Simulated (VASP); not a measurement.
Take CsBr (CsCl type), without spin-orbit terms, in VASP with PAW potentials, and its band gap.

**Question.** One run gives 4.24 eV. Which level is it?
(A) PBE (own cell)
(B) HSE06 (PBE cell)
(C) PBEsol (own cell)
(D) SCAN (own cell)

**Answer.** A, PBE (own cell).  The others give 5.18 (SCAN (own cell)), 5.42 (HSE06 (PBE cell)), 4.42 (PBEsol (own cell)).

Only levels that ran to the end are used. Left out are those held back, those with too coarse a band path, GW runs whose mesh misses a band edge, hybrids' fits of cells that aren't cubic and levels without matching references; a question may draw on a part of the rest.

The compound is CsBr in the CsCl type structure.
